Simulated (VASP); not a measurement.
Calculation: revTPSS meta-GGA, VASP's PBE PAW potentials (set 64) (plane waves; VASP).

VASP input:

POSCAR:
```
ZnF2
1
    4.6742744179     0.0000000000     0.0000000000
    0.0000000000     4.6742744179     0.0000000000
    0.0000000000     0.0000000000     3.1144964180
Zn F
2 4
Direct
  0.0000000000   1.0000000000   0.0000000000
  0.5000000000   0.5000000000   0.5000000000
  0.3033883596   0.3033883596   0.0000000000
  0.8033883596   0.1966116404   0.5000000000
  0.1966116404   0.8033883596   0.5000000000
  0.6966116404   0.6966116404   1.0000000000
```

**INCAR**
```
EDIFF=1E-7   ! SCF stop (eV)
LWAVE=.False.
LCHARG=.False.
ISIF=4   ! ions and shape, fixed volume
PREC=Accurate
LMIXTAU=.True.
EDIFFG=-0.01   ! ionic stop
METAGGA=RTPSS
SYSTEM=ZnF2
NELM=100
ENCUT=520   ! plane-wave cut-off (eV)
LMAXMIX=4   ! l cut-off of mixed one-centre charges
LASPH=.True.
SIGMA=0.05
IBRION=2   ! conjugate gradients
ALGO=Normal
ISMEAR=0   ! Gaussian
LREAL=.False.
NSW=30
```

KPOINTS:
```
Automatic mesh
0
Gamma
5 5 7
0 0 0
```

POTCAR, in this order: Zn F (PBE.64 set). Program: vasp_std.

Output of the run:

File OUTCAR:
```
 ion  position               nearest neighbor table
   1  0.000  0.000  0.000-   3 2.01   6 2.01   5 2.03   4 2.03   4 2.03   5 2.03
   2  0.500  0.500  0.500-   4 2.01   5 2.01   3 2.03   6 2.03   3 2.03   6 2.03
   3  0.303  0.303  0.000-   1 2.01   2 2.03   2 2.03
   4  0.803  0.197  0.500-   2 2.01   1 2.03   1 2.03
   5  0.197  0.803  0.500-   2 2.01   1 2.03   1 2.03
   6  0.697  0.697  0.000-   1 2.01   2 2.03   2 2.03
  LATTYP: Found a simple tetragonal cell.
 ALAT       =     4.6742744179
 C/A-ratio  =     0.6663058562
 Subroutine PRICEL returns:
 Original cell was already a primitive cell.
 Subroutine GETGRP returns: Found 16 space group operations
The static configuration has the point symmetry D_2h.
 The point group associated with its full space group is D_4h.
The dynamic configuration has the point symmetry D_2h.
 Subroutine INISYM returns: Found 16 space group operations
 Subroutine IBZKPT returns following result:
 Found     24 irreducible k-points:

 Following reciprocal coordinates:
            Coordinates               Weight
  0.000000  0.000000  0.000000      1.000000
  0.200000  0.000000  0.000000      4.000000
  0.400000  0.000000  0.000000      4.000000
...
```

**OSZICAR**
```
       N       E                     dE             d eps       ncg     rms          rms(c)
DAV:   1     0.633441288034E+03    0.63344E+03   -0.28271E+04  1488   0.237E+03
DAV:   2     0.575007157592E+02   -0.57594E+03   -0.55397E+03  1621   0.571E+02
DAV:   3    -0.204713085771E+02   -0.77972E+02   -0.76774E+02  1761   0.229E+02
DAV:   4    -0.225987525169E+02   -0.21274E+01   -0.21244E+01  1670   0.406E+01
DAV:   5    -0.226238655855E+02   -0.25113E-01   -0.25111E-01  1740   0.412E+00    0.150E+01
DAV:   6    -0.174189294049E+02    0.52049E+01   -0.12120E+02  1488   0.130E+02    0.105E+01
DAV:   7    -0.193441220924E+02   -0.19252E+01   -0.27533E+00  2098   0.234E+01    0.766E+00
DAV:   8    -0.204781077308E+02   -0.11340E+01   -0.12885E+01  2078   0.343E+01    0.640E+00
DAV:   9    -0.189383561212E+02    0.15398E+01   -0.35699E+00  1598   0.185E+01    0.305E+00
DAV:  10    -0.191065471623E+02   -0.16819E+00   -0.99470E-01  1516   0.906E+00    0.440E-01
DAV:  11    -0.193345808851E+02   -0.22803E+00   -0.38602E-01  2294   0.807E+00    0.116E+00
DAV:  12    -0.193884362098E+02   -0.53855E-01   -0.52635E-02  1743   0.253E+00    0.515E-01
DAV:  13    -0.193807048089E+02    0.77314E-02   -0.32078E-02  1827   0.143E+00    0.906E-02
DAV:  14    -0.193857128329E+02   -0.50080E-02   -0.50097E-03  1565   0.769E-01    0.118E-01
DAV:  15    -0.193854748689E+02    0.23796E-03   -0.12081E-03  1679   0.431E-01    0.613E-02
DAV:  16    -0.193864063451E+02   -0.93148E-03   -0.23606E-04  1630   0.180E-01    0.248E-02
DAV:  17    -0.193864128671E+02   -0.65220E-05   -0.33998E-05  1755   0.618E-02    0.488E-03
DAV:  18    -0.193865095424E+02   -0.96675E-04   -0.25009E-05  1551   0.608E-02    0.603E-03
DAV:  19    -0.193865160761E+02   -0.65337E-05   -0.20225E-06  1628   0.161E-02    0.297E-03
DAV:  20    -0.193865169583E+02   -0.88223E-06   -0.12991E-06  1747   0.851E-03    0.254E-04
DAV:  21    -0.193865173801E+02   -0.42180E-06   -0.94428E-08  1017   0.601E-03    0.573E-04
DAV:  22    -0.193865173249E+02    0.55215E-07   -0.36844E-08   891   0.392E-03
   1 F= -.19386517E+02 E0= -.19386517E+02  d E =-.193865E+02
       N       E                     dE             d eps       ncg     rms          rms(c)
DAV:   1    -0.193872256766E+02   -0.70830E-03   -0.19112E-01  1488   0.347E+00    0.306E-01
DAV:   2    -0.193873426821E+02   -0.11701E-03   -0.10065E-02  1747   0.975E-01    0.179E-01
DAV:   3    -0.193869855216E+02    0.35716E-03   -0.70236E-04  2087   0.306E-01    0.470E-02
DAV:   4    -0.193870727482E+02   -0.87227E-04   -0.28581E-04  1902   0.199E-01    0.690E-03
DAV:   5    -0.193871451800E+02   -0.72432E-04   -0.12378E-04  1551   0.120E-01    0.690E-03
DAV:   6    -0.193871908935E+02   -0.45713E-04   -0.16807E-05  1558   0.416E-02    0.220E-03
DAV:   7    -0.193871916837E+02   -0.79027E-06   -0.33922E-06  1740   0.181E-02    0.122E-03
DAV:   8    -0.193871932169E+02   -0.15332E-05   -0.14120E-06  1586   0.105E-02    0.549E-04
DAV:   9    -0.193871934916E+02   -0.27465E-06   -0.48540E-08   982   0.252E-03    0.293E-04
DAV:  10    -0.193871935538E+02   -0.62167E-07   -0.33180E-08   940   0.211E-03
   2 F= -.19387194E+02 E0= -.19387194E+02  d E =-.676229E-03
       N       E                     dE             d eps       ncg     rms          rms(c)
DAV:   1    -0.193874130107E+02   -0.21952E-03   -0.22675E-01  1488   0.378E+00    0.333E-01
DAV:   2    -0.193875558692E+02   -0.14286E-03   -0.11947E-02  1740   0.106E+00    0.195E-01
DAV:   3    -0.193871332269E+02    0.42264E-03   -0.83192E-04  2079   0.333E-01    0.512E-02
DAV:   4    -0.193872364499E+02   -0.10322E-03   -0.33790E-04  1866   0.216E-01    0.751E-03
DAV:   5    -0.193873219206E+02   -0.85471E-04   -0.14659E-04  1530   0.130E-01    0.749E-03
DAV:   6    -0.193873762101E+02   -0.54290E-04   -0.20172E-05  1530   0.457E-02    0.238E-03
DAV:   7    -0.193873772061E+02   -0.99601E-06   -0.40929E-06  1733   0.200E-02    0.133E-03
DAV:   8    -0.193873790416E+02   -0.18355E-05   -0.16843E-06  1579   0.115E-02    0.599E-04
DAV:   9    -0.193873793719E+02   -0.33031E-06   -0.59998E-08  1031   0.278E-03    0.313E-04
DAV:  10    -0.193873794382E+02   -0.66272E-07   -0.37411E-08   961   0.224E-03
   3 F= -.19387379E+02 E0= -.19387379E+02  d E =-.862113E-03
       N       E                     dE             d eps       ncg     rms          rms(c)
DAV:   1    -0.193873884038E+02   -0.90319E-05   -0.60320E-03  1488   0.616E-01    0.542E-02
DAV:   2    -0.193873928180E+02   -0.44142E-05   -0.31625E-04  1747   0.174E-01    0.318E-02
DAV:   3    -0.193873814407E+02    0.11377E-04   -0.22262E-05  2056   0.546E-02    0.834E-03
DAV:   4    -0.193873844311E+02   -0.29904E-05   -0.90504E-06  1860   0.353E-02    0.124E-03
DAV:   5    -0.193873868154E+02   -0.23843E-05   -0.39161E-06  1502   0.214E-02    0.123E-03
DAV:   6    -0.193873882261E+02   -0.14107E-05   -0.55037E-07  1526   0.771E-03    0.376E-04
DAV:   7    -0.193873882431E+02   -0.16949E-07   -0.10503E-07   870   0.382E-03
   4 F= -.19387388E+02 E0= -.19387388E+02  d E =-.870918E-03
       N       E                     dE             d eps       ncg     rms          rms(c)
DAV:   1    -0.193873731630E+02    0.15063E-04   -0.92847E-03  1488   0.767E-01    0.513E-02
DAV:   2    -0.193874152625E+02   -0.42100E-04   -0.45617E-04  1649   0.196E-01    0.312E-02
DAV:   3    -0.193874117479E+02    0.35146E-05   -0.19178E-05  1667   0.470E-02    0.113E-02
DAV:   4    -0.193874111696E+02    0.57830E-06   -0.80575E-06  1823   0.340E-02    0.109E-03
DAV:   5    -0.193874144278E+02   -0.32582E-05   -0.42833E-06  1516   0.225E-02    0.122E-03
DAV:   6    -0.193874159572E+02   -0.15294E-05   -0.35267E-07  1357   0.676E-03    0.403E-04
DAV:   7    -0.193874160515E+02   -0.94268E-07   -0.59113E-08   758   0.315E-03
   5 F= -.19387416E+02 E0= -.19387416E+02  d E =-.278084E-04
```

**OUTCAR**
```
------------------------ aborting loop because EDIFF is reached ----------------------------------------
  FORCE on cell =-STRESS in cart. coord.  units (eV):
  Direction    XX          YY          ZZ          XY          YZ          ZX
  --------------------------------------------------------------------------------------
  Total        1.6118643      1.6118643      1.6370406      0.0000000      0.0000000      0.0000000
  in kB       37.9509638     37.9509638     38.5437352      0.0000000      0.0000000      0.0000000
  external PRESSURE =      38.1485542 kB  Pullay stress =       0.0000000 kB
  volume of cell :       68.05
      direct lattice vectors                 reciprocal lattice vectors
     4.665182504 -0.000000000  0.000000000     0.214353886 -0.000000000  0.000000000
     0.000000000  4.665182504  0.000000000     0.000000000  0.214353886  0.000000000
     0.000000000  0.000000000  3.126647851     0.000000000  0.000000000  0.319831349
 POSITION                                       TOTAL-FORCE (eV/Angst)
 -----------------------------------------------------------------------------------
      0.00000      0.00000      0.00000         0.000000      0.000000      0.000000
      2.33259      2.33259      1.56332        -0.000000      0.000000      0.000000
      1.41329      1.41329      0.00000         0.004325      0.004325      0.000000
      3.74588      0.91930      1.56332         0.004325     -0.004325      0.000000
      0.91930      3.74588      1.56332        -0.004325      0.004325      0.000000
      3.25189      3.25189      3.12665        -0.004325     -0.004325      0.000000
 -----------------------------------------------------------------------------------
    total drift:                               -0.000000      0.000000      0.000000
  FREE ENERGIE OF THE ION-ELECTRON SYSTEM (eV)
  ---------------------------------------------------
  free  energy   TOTEN  =       -19.3874160515 eV

  energy  without entropy=      -19.3874160515  energy(sigma->0) =      -19.38741605

 reached required accuracy - stopping structural energy minimisation
```
(Selected blocks of OUTCAR.)

### CONTCAR
```
ZnF2
   1.00000000000000
     4.6651825041715735   -0.0000000000000000    0.0000000000000000
     0.0000000000000000    4.6651825041715735    0.0000000000000000
     0.0000000000000000    0.0000000000000000    3.1266478507773283
  Zn              F
     2     4
Direct
     0.0000000000000000    0.0000000000000000    0.0000000000000000
     0.5000000000000000    0.5000000000000000    0.5000000000000000
     0.3029448545882993    0.3029448545882993    0.0000000000000000
     0.8029448545882995    0.1970551454117007    0.5000000000000000
     0.1970551454117007    0.8029448545882995    0.5000000000000000
     0.6970551454117005    0.6970551454117005    1.0000000000000000
```

The compound is ZnF2 in the rutile structure. This cell is one point of a volume scan, at 0.97 of the reference volume. Symmetry was kept, so distortions that lower it aren't found.
